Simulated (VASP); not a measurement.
These are r2SCAN meta-GGA, VASP's PBE PAW potentials (set 64) (plane waves; VASP) values and carry that method's errors. Each cell was relaxed at this level, without spin-orbit coupling.

Which of these comes out without a gap?
(A) Tc, P6_3/mmc (194)
(B) MgS, Fm-3m (225)
(C) SiO2, P3_221 (154)
(D) Al2CdS4, I-4 (82)

A, Tc, P6_3/mmc (194). The others have gaps of 3.45 eV (MgS, Fm-3m (225)), 3.40 eV (Al2CdS4, I-4 (82)), 6.58 eV (SiO2, P3_221 (154)).
